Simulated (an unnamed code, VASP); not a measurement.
## Te2W (1T WTe2 monolayer) in two plane-wave programs

Aim: how closely do two programs agree when they are given the same cell, functional and k mesh? The structure shown is the start of the unnamed-code relaxation below; VASP solves that cell, so the two are compared at the walk's first step.

Calculated with the unnamed code; plane waves, with VASP 6.6.1 beside it; PBE.

## (1) Set-up

The cell holds 3 atoms: 1 W and 2 Te. Its edges and angles: a = 4.116 Å, b = 4.116 Å, c = 16.460 Å, α = 90.0°, β = 90.0°, γ = 120.0°. As first built, before any earlier steps moved the atoms or strained the cell (in the runner's words): own sheet built from covalent radii; start for a relaxation. Vacuum lies along c.

## (2) the unnamed code: relaxation, PBE

The unnamed code runs on its PAW soft_1 files.

The two programs are compared at the cell with which this relaxation starts, whose forces are those of its first step.

input.yaml

```yaml
crystal:
  lattice:
    - [4.116, 0.0, 0.0]
    - [-2.058, 3.564561, 0.0]
    - [0.0, 0.0, 16.46]
  atoms:
    - { symbol: W, position: [0.0, 0.0, 0.5] }
    - { symbol: Te, position: [0.33333333, 0.66666667, 0.60516556] }
    - { symbol: Te, position: [0.66666667, 0.33333333, 0.39483444] }
kpoints:
  mp_grid: { grid: [5, 5, 1] }
scf:
  occupations: { method: fermi_dirac, width: 0.05 }
  max_iter: 100
  lower_state_search: "off"
hamiltonian:
  xc: pbe
  pseudopotentials: { kind: paw, paw: { folder: soft_1 } }
relax:
  adjacent_minimum: "off"
  f_tol: 0.05
  max_steps: 40
  cell: { fix: [c, alpha, beta] }
```

On the command line:

```bash
dft run input.yaml --threads 4 --pin off --max-ram 10240MiB --backend cpu --events-out ev --progress --plain --runs-dir out
```

Numbers of over 12 decimals in the logs are rounded to 6 here.

The log of the run:

```text
Engine: dft, aarch64-unknown-linux-gnu
Pseudopotentials: kind: paw
Pseudopotential: W, paw, valence charge 14, recommended cutoff 420 eV (normal), soft_1/W.paw
Pseudopotential: Te, paw, valence charge 16, recommended cutoff 420 eV (normal), soft_1/Te.paw
Functional definition: PBE
  parameter kappa = 0.804
  parameter beta = 0.066725
  exchange = pbe_x(kappa = kappa, mu = beta*pi^2/3)
  correlation = pbe_c(beta = beta)
Crystal: 3 atoms, lattice volume = 241.497 Å³
Basis set: ecut = 420 eV, 4639 PW (Γ), exchange–correlation on 60×60×240 points (8 copies of the dense FFT grid, shifted against one another)
Bands: 28, of which v1, the nominal top of the filled ones, is band 23 counted from 1 (22 counted from 0)
Symmetry: 12 space group operations
Space group: P-3m1 (ITA 164), of the structure as read, at distance tolerance 6.2e-5 Å
k-points: 5 of 25
Non-local potential: W, projectors of the file, l = 0: 3, l = 1: 2, l = 2: 2, l = 3: 1
Non-local potential: Te, projectors of the file, l = 0: 2, l = 1: 2, l = 2: 2, l = 3: 1
PAW form: soft (Blöchl's): semilocal exchange-correlation on the pseudo side does not see the compensation charge
PAW one-centre angular grid: W, 590 points (default); XC on 64 Gauss nodes
PAW one-centre angular grid: Te, 590 points (default); XC on 64 Gauss nodes
Initial density: superposition of atomic densities (neutral atoms: chi_scale 0, normalization atom)
Initial wavefunctions: pseudopotential atomic-orbital guess
Functional: x = pbe(κ = 0.804, μ = 0.219515), c = pbe(β = 0.066725)
iter 1 solved again at ethr=1.78e-3 eV; its pass at ethr=3.10e-3 eV (dr2=8.20e-1 eV) is discarded
SCF iter   1: F=—  HF=-24344.650562 eV  |F-HF|=—  |Δ(HF+E_count)|=         —  Δρ=1.67e-2  dr2=8.22e-1  ethr=1.78e-3  ⟨swp⟩=1.0  Hψ=926  notcnv=0
preconditioner: auto → LDOS  [insulator: Δε(μ)=0.539 eV  Ē_g=6.328 eV  σ=0.050 eV  W_gap=0.79  n_scr=40 (ndim 8)  ℏωp=10.1 eV  f_vac=0.567  D(μ)=2.68/eV (n_scr^D=6)  ε∞_Penn≈3.6  β→1.0]
SCF iter   2: F=—  HF=-24344.496769 eV  |F-HF|=—  |Δ(HF+E_count)|=   1.54e-1  Δρ=1.03e-2  dr2=1.70e-1  ethr=1.78e-3  ⟨swp⟩=3.0  Hψ=332  notcnv=0
SCF iter   3: F=—  HF=-24344.475516 eV  |F-HF|=—  |Δ(HF+E_count)|=   2.13e-2  Δρ=4.27e-3  dr2=7.78e-2  ethr=3.70e-4  ⟨swp⟩=3.0  Hψ=313  notcnv=0
SCF iter   4: F=—  HF=-24344.465814 eV  |F-HF|=—  |Δ(HF+E_count)|=   9.70e-3  Δρ=1.20e-3  dr2=6.68e-3  ethr=1.69e-4  ⟨swp⟩=2.0  Hψ=180  notcnv=0
SCF iter   5: F=—  HF=-24344.464791 eV  |F-HF|=—  |Δ(HF+E_count)|=   1.02e-3  Δρ=4.03e-4  dr2=3.45e-4  ethr=1.45e-5  ⟨swp⟩=2.8  Hψ=268  notcnv=0
SCF iter   6: F=—  HF=-24344.464829 eV  |F-HF|=—  |Δ(HF+E_count)|=   3.75e-5  Δρ=1.39e-4  dr2=9.57e-5  ethr=7.50e-7  ⟨swp⟩=2.8  Hψ=291  notcnv=0
SCF iter   7: F=—  HF=-24344.464859 eV  |F-HF|=—  |Δ(HF+E_count)|=   3.05e-5  Δρ=3.35e-5  dr2=5.23e-6  ethr=2.08e-7  ⟨swp⟩=2.0  Hψ=170  notcnv=0
SCF iter   8: F=-24344.464861 eV  HF=-24344.464861 eV  |F-HF|=1.03e-7  |Δ(HF+E_count)|=   1.32e-6  Δρ=5.30e-6  dr2=5.43e-8  ethr=2.17e-10  ⟨swp⟩=4.2  Hψ=690  notcnv=0
SCF 1 converged in 8 iterations: F = -24344.464861 eV  dr2 = 5.43e-8
  greatest PAW one-centre occupation: 0.999 electrons in one spin orbital (limit 2), on the W atom at site 0 (counted from 0), in its partial waves of l = 0
relax step   1: F+E_penalty+E_count = -24344.46486092 eV  Δ(F+E_penalty+E_count) = +0.000e0 eV  max|allowed force component| = 1.510e0 eV/Å  Δτ_max = 0.0000 Å  P = -4.766 GPa  Ω = 241.497 Å³  fix = [c, alpha, beta]  reactions: c -3.468 GPa  (8 SCF iters, dr2 threshold 1.00e-7 eV, accepted)
[...]
relax step   4: F+E_penalty+E_count = -24345.66497352 eV  Δ(F+E_penalty+E_count) = -1.925e-1 eV  max|allowed force component| = 1.605e-2 eV/Å  Δτ_max = 0.1315 Å  P = -0.228 GPa  Ω = 181.745 Å³  energy of the carried Pulay correction = +4.985e-3 eV  fix = [c, alpha, beta]  reactions: c +0.059 GPa  (6 SCF iters, dr2 threshold 3.00e-7 eV, accepted)
[...]
relax step   5: F+E_penalty+E_count = -24345.66862094 eV  Δ(F+E_penalty+E_count) = -3.647e-3 eV  max|allowed force component| = 2.902e-3 eV/Å  Δτ_max = 0.0224 Å  P = +0.133 GPa  Ω = 177.318 Å³  energy of the carried Pulay correction = +5.464e-3 eV  fix = [c, alpha, beta]  reactions: c +0.018 GPa  (6 SCF iters, dr2 threshold 3.00e-7 eV, accepted)
[...]
relax step   6: F+E_penalty+E_count = -24345.66923643 eV  Δ(F+E_penalty+E_count) = -6.155e-4 eV  max|allowed force component| = 1.938e-4 eV/Å  Δτ_max = 0.0063 Å  P = +0.000 GPa  Ω = 178.677 Å³  energy of the carried Pulay correction = +5.315e-3 eV  fix = [c, alpha, beta]  reactions: c +0.009 GPa  (5 SCF iters, dr2 threshold 9.06e-8 eV, accepted)
[...]
relax step   7: F+E_penalty+E_count = -24345.66631030 eV  Δ(F+E_penalty+E_count) = +2.926e-3 eV  max|allowed force component| = 1.351e-3 eV/Å  Δτ_max = 0.0000 Å  P = -0.010 GPa  Ω = 178.677 Å³  fix = [c, alpha, beta]  reactions: c +0.004 GPa  stress off target by 1.65e-2 GPa on what of the cell is left free  SCF on the basis re-selected at this cell (its energy is not comparable with the rows above)  (7 SCF iters)
basis re-selected at this cell: Δ(F+E_penalty+E_count) = +2.926e-3 eV, ΔP = -0.010 GPa vs the last step (what re-selecting the basis moved, of the pressure what is left beyond the Pulay correction that the steps carried, after the strain that the cell walked since its last selection, with what the two solves' SCF thresholds leave and, on support functions, any second-order correction that the steps lacked; it is no measure of the basis error at this ecutwfc). The dense FFT grid was sized anew with the basis: this SCF ran on 24×24×120 points, the steps before it on 30×30×120, so part of this shift can come from that change (see relax.cell in the input reference). [rest of the remark cut]
SCF converged after 7 iterations
Free energy (F): -24345.666310 eV
Harris-Foulkes:  -24345.666310 eV  (|F-HF|=1.82e-11)
Internal energy: -24345.663562 eV  (E = F + TS)
E sigma→0 (E₀):  -24345.664936 eV
Entropy (-TS):   -0.002749 eV (-0.916 meV/atom)
Fermi energy:    3.200114 eV
--- Per-component energies (eV) ---
  E_band       = -1067.896187
  E_kinetic    = 766.277816
  E_local      = -24653.501715  (includes V_loc(G=0)·N_el)
  E_nonlocal   = 107.762165
  E_hartree    = 12050.763892
  E_xc         = -511.431364
  E_vxc        = -433.770431  (∫ρ·V_xc dr)
  E_paw        = -17921.567389  (= ΣΔE_a)
  E_vpaw       = -956.191845  (= ΣTr[D̂ρ^β])
  E_aug_tail   = 0.000322  (compensation charges beyond the density's cutoff)
  E_ewald      = 5816.032711
  E_smearing   = -0.002749  (= −TS)
  E_closure    = 0.000000  (closes the sum)
  Σ components = -24345.666310   (vs F -24345.666310, Δ=0.00e0)
--- Forces (eV/Å), atoms counted from 1 ---
  atom   1  W      0.00000000     0.00000000     0.00000000
  atom   2  Te     0.00000000    -0.00000000     0.00135138
  atom   3  Te     0.00000000     0.00000000    -0.00135138
  max |Σ_I F_I| component: 6.94e-18 eV/Å
--- Stress (GPa, compression-positive) ---
       -0.016464       0.000000       0.000000
        0.000000      -0.016464       0.000000
        0.000000       0.000000       0.004425
  P = ⅓ Tr σ = -0.0095 GPa (-0.095 kbar)
--- Relaxed structure (6 steps of the walk, 6 accepted, 1 SCFs on fresh bases) ---
  F+E_penalty+E_count = -24345.66631030 eV   max|allowed force component| = 1.351e-3 eV/Å   (the final SCF, on the basis selected at the relaxed cell)
  cell:  # Å, volume = 178.6771 Å³
    - [3.540416, 0, 0]
    - [-1.770208, 3.066090, 0]
    - [0, 0, 16.46]
  atoms:
    - { symbol: W, position: [0, 0, 0.500000] }
    - { symbol: Te, position: [0.333333, 0.666667, 0.611662] }
    - { symbol: Te, position: [0.666667, 0.333333, 0.388338] }
```

Wall time 5.2 s (4 threads of Arm Neoverse V1, shared host); peak memory 0.51 GiB.

The column dr2 measures how far the density is from self-consistency, as an energy; F and HF (Harris–Foulkes) agree once it is small.

## (3) VASP: single point, PBE, start cell

The same cell, functional, mesh and smearing now go to VASP, with its own data sets.

Lines of VASP's logs that name or quote its potential files are left out.

INCAR

```
SYSTEM = Te2W
PREC = Accurate
ENCUT = 520
EDIFF = 1E-06
NELM = 120
ISMEAR = -1
SIGMA = 0.05
LREAL = .FALSE.
ALGO = Normal
GGA = PE
NBANDS = 15
LASPH = .TRUE.
LORBIT = 11
LWAVE = .FALSE.
LCHARG = .FALSE.
ISIF = 2
GGA_COMPAT = .FALSE.
EFERMI = MIDGAP
```

POSCAR

```
Te2W
1.0
    4.1160000000      0.0000000000      0.0000000000
   -2.0580000000      3.5645610000      0.0000000000
    0.0000000000      0.0000000000     16.4600000000
W Te
1 2
Direct
    0.0000000000      0.0000000000      0.5000000000
    0.3333333333      0.6666666667      0.6051655529
    0.6666666667      0.3333333333      0.3948344471
```

KPOINTS

```
Automatic mesh
0
Gamma
5 5 1
0 0 0
```

PAW data sets: W and Te (PBE family, release 64).

On the command line:

```bash
mpirun -np 1 vasp_std
```

The log of the run:

```text
[banner, memory and clock lines left out]
running    1 mpi-ranks, on    1 nodes
 distrk:  each k-point on    1 cores,    1 groups
 distr:  one band on    1 cores,    1 groups

 POSCAR found type information on POSCAR W Te
 POSCAR found :  2 types and       3 ions
 LDA part: xc-table for (Slater+PW92), standard interpolation
 POSCAR, INCAR and KPOINTS ok, starting setup
 FFT: planning ... GRIDC
 FFT: planning ... GRID_SOFT
 FFT: planning ... GRID
 WAVECAR not read
 entering main loop
       N       E                     dE             d eps       ncg     rms          rms(c)
DAV:   1     0.945332561793E+02    0.94533E+02   -0.55226E+03   150   0.854E+02
DAV:   2    -0.890198403021E+01   -0.10344E+03   -0.99175E+02   269   0.141E+02
DAV:   3    -0.187659268034E+02   -0.98639E+01   -0.97338E+01   213   0.486E+01
DAV:   4    -0.190326421489E+02   -0.26672E+00   -0.26633E+00   201   0.101E+01
DAV:   5    -0.190399288575E+02   -0.72867E-02   -0.72865E-02   245   0.162E+00    0.118E+01
DAV:   6    -0.183292323763E+02    0.71070E+00   -0.50928E+00   201   0.135E+01    0.718E+00
DAV:   7    -0.178604995947E+02    0.46873E+00   -0.27514E+00   185   0.109E+01    0.436E+00
DAV:   8    -0.176747583308E+02    0.18574E+00   -0.32500E-01   199   0.379E+00    0.643E-01
DAV:   9    -0.176733825970E+02    0.13757E-02   -0.52488E-02   199   0.129E+00    0.365E-01
DAV:  10    -0.176718102191E+02    0.15724E-02   -0.30044E-03   206   0.383E-01    0.279E-01
DAV:  11    -0.176709916966E+02    0.81852E-03   -0.22670E-03   178   0.315E-01    0.148E-01
DAV:  12    -0.176705976310E+02    0.39407E-03   -0.42453E-04   199   0.141E-01    0.687E-02
DAV:  13    -0.176704936431E+02    0.10399E-03   -0.11507E-04   206   0.505E-02    0.263E-02
DAV:  14    -0.176704538490E+02    0.39794E-04   -0.74423E-05   164   0.393E-02    0.141E-02
DAV:  15    -0.176705164130E+02   -0.62564E-04   -0.47186E-05   199   0.412E-02    0.255E-02
DAV:  16    -0.176705769403E+02   -0.60527E-04   -0.20543E-05   192   0.270E-02    0.137E-02
DAV:  17    -0.176706339972E+02   -0.57057E-04   -0.97461E-06   199   0.168E-02    0.661E-03
DAV:  18    -0.176706769874E+02   -0.42990E-04   -0.13602E-06   161   0.798E-03    0.602E-03
DAV:  19    -0.176706979079E+02   -0.20920E-04   -0.62136E-07   168   0.398E-03    0.427E-03
DAV:  20    -0.176707044471E+02   -0.65392E-05   -0.57833E-07   167   0.432E-03    0.125E-03
DAV:  21    -0.176707056793E+02   -0.12322E-05   -0.89792E-08   145   0.226E-03    0.987E-04
DAV:  22    -0.176707060670E+02   -0.38771E-06   -0.28255E-08   152   0.102E-03
   1 F= -.17670706E+02 E0= -.17659918E+02  d E =-.215766E-01
```

OUTCAR, selected parts (step 3):

```text
ion  position               nearest neighbor table
   1  0.000  0.000  0.500-   2 2.94   3 2.94   3 2.94   2 2.94   3 2.94   2 2.94
   2  0.333  0.667  0.605-   1 2.94   1 2.94   1 2.94
   3  0.667  0.333  0.395-   1 2.94   1 2.94   1 2.94

  LATTYP: Found a hexagonal cell.
 ALAT       =     4.1160000000
 C/A-ratio  =     3.9990281827

 Subroutine GETGRP returns: Found 12 space group operations
 (whereof 12 operations were pure point group operations)

The static configuration has the point symmetry D_3d.

 Found      5 irreducible k-points:

   k-points           NKPTS =      5   k-points in BZ     NKDIM =      5   number of bands    NBANDS=     15

   dimension x,y,z NGX =    32 NGY =   32 NGZ =  126
   dimension x,y,z NGXF=    64 NGYF=   64 NGZF=  252

   ENCUT  =  520.0 eV  38.22 Ry    6.18 a.u.   7.65  7.65 30.60*2*pi/ulx,y,z

   NELECT =      18.0000    total number of electrons

 k-points in reciprocal lattice and weights: Automatic mesh
   0.00000000  0.00000000  0.00000000       0.040
   0.20000000 -0.00000000  0.00000000       0.240
   0.40000000 -0.00000000  0.00000000       0.240
   0.20000000  0.20000000  0.00000000       0.240
   0.40000000  0.20000000  0.00000000       0.240

 average (electrostatic) potential at core
       1 -47.4670       2 -95.3366       3 -95.3366

 E-fermi :  -0.8894

 k-point     1 :       0.0000    0.0000    0.0000
  band No.  band energies     occupation
    ...
      7      -1.3955      1.99992
      8      -1.3955      1.99992
      9      -0.9793      1.71570
     10      -0.9284      1.37080
     11      -0.9284      1.37080
     12       1.8608      0.00000
     13       1.8608      0.00000
     14       2.4110      0.00000
     15       3.4550      0.00000

 k-point     2 :       0.2000   -0.0000    0.0000
  band No.  band energies     occupation
    ...
      5      -3.4715      2.00000
      6      -3.1686      2.00000
      7      -2.1145      2.00000
      8      -1.9053      2.00000
      9      -1.4179      1.99995
     10      -0.4114      0.00014
     11      -0.2267      0.00000
     12       0.9121      0.00000
     13       1.6205      0.00000
     14       3.3165      0.00000
    ...

 k-point     3 :       0.4000   -0.0000    0.0000
  band No.  band energies     occupation
    ...
      5      -3.6773      2.00000
      6      -3.4872      2.00000
      7      -2.6830      2.00000
      8      -2.2891      2.00000
      9      -1.6494      2.00000
     10      -0.6204      0.00917
     11      -0.3597      0.00005
     12       1.6487      0.00000
     13       1.7503      0.00000
     14       2.3427      0.00000
    ...

  Total       -8.3934014     -8.3934035     -5.4179202     -0.0000000      0.0000000      0.0000000
  in kB      -55.6848850    -55.6848987    -35.9444577     -0.0000000      0.0000000      0.0000000
  external PRESSURE =     -49.1047471 kB  Pullay stress =       0.0000000 kB

  energy-cutoff  :      520.00
  volume of cell :      241.50
      direct lattice vectors                 reciprocal lattice vectors
     4.116000000  0.000000000  0.000000000     0.242954325  0.140269727  0.000000000
    -2.058000000  3.564561000  0.000000000     0.000000000  0.280539455  0.000000000
     0.000000000  0.000000000 16.460000000     0.000000000  0.000000000  0.060753341

 POSITION                                       TOTAL-FORCE (eV/Angst)
 -----------------------------------------------------------------------------------
      0.00000      0.00000      8.23000        -0.000000      0.000000      0.000000
     -0.00000      2.37637      9.96103        -0.000000     -0.000000     -1.561178
      2.05800      1.18819      6.49897         0.000000      0.000000      1.561178
 -----------------------------------------------------------------------------------
    total drift:                               -0.000000      0.000000      0.000000

  FREE ENERGIE OF THE ION-ELECTRON SYSTEM (eV)
  ---------------------------------------------------
  free  energy   TOTEN  =       -17.6707060670 eV

  energy  without entropy=      -17.6491294361  energy(sigma->0) =      -17.65991775

 total charge
# of ion       s       p       d       tot
------------------------------------------
    1        0.499   0.352   3.719   4.570
    2        1.381   1.894   0.035   3.311
    3        1.381   1.894   0.035   3.311
--------------------------------------------------
tot          3.261   4.141   3.789  11.191

[... 2 further parts left out ...]
```

## (4) Differences

Known differences besides the potentials themselves: the data sets hold 46 valence electrons in the unnamed code (on its PAW soft_1 files) and 18 in VASP; the cutoff is 420 eV in the unnamed code and 520 eV in VASP. Total energies have different zeros and are not compared.

Forces (eV/Å; atoms numbered as in POSCAR):

| atom | unnamed code x, y, z | VASP x, y, z |
| --- | --- | --- |
| W1 | 0.000, 0.000, 0.000 | 0.000, 0.000, 0.000 |
| Te2 | 0.000, 0.000, -1.510 | 0.000, 0.000, -1.561 |
| Te3 | 0.000, 0.000, 1.510 | 0.000, 0.000, 1.561 |

The forces differ by 24 meV/Å r.m.s., which is 3.3 % of the r.m.s. force of 0.736 eV/Å (both taken over all components). Where the cell holds vacuum, a pressure given here is an average over it and none of the material.

## (5) Further runs

Further runs change the set-up of one program: the unnamed code's method, potentials or start, or VASP's data sets, cutoff or form of LDA. The table gives that difference for each run.

| run | r.m.s. force difference (meV/Å) |
| --- | --- |
| as above | 24 |
| VASP with the data sets W and Te_sv_GW | 24 |

## (6) Outcome

| Quantity | Value |
| --- | --- |
| r.m.s. force difference (single point, PBE, start cell) | 3.3 % of the r.m.s. force |

In words: The r.m.s. force difference is 3.3 % of the r.m.s. force (single point, PBE, start cell), beyond the 3 % picked in this series as the mark of a large difference. The data sets hold unlike numbers of valence electrons (46 in the unnamed code and 18 in VASP), so part of the differences may come from the potentials. For single point, PBE, start cell, no further run moves any of the tabulated differences by more than a quarter of its size. Such differences can come from data sets, numerical settings and the points named under the comparisons, not from the functional's error against experiment.

[Lines on the potential files, build, host, timing and source positions are cut from VASP's logs without a mark.]

[Logs are printed without paths, hosts, clocks, repeated set-up lines and the standing remarks that a program may print on its own settings, such as how far it seeks lower states.]

[Hosts, paths, dates, database ids (printed as entryN), source tags and the programs' standing remarks are cut or masked in the printed files.]

[VASP runs that did not converge can be left out without a line of their own.]
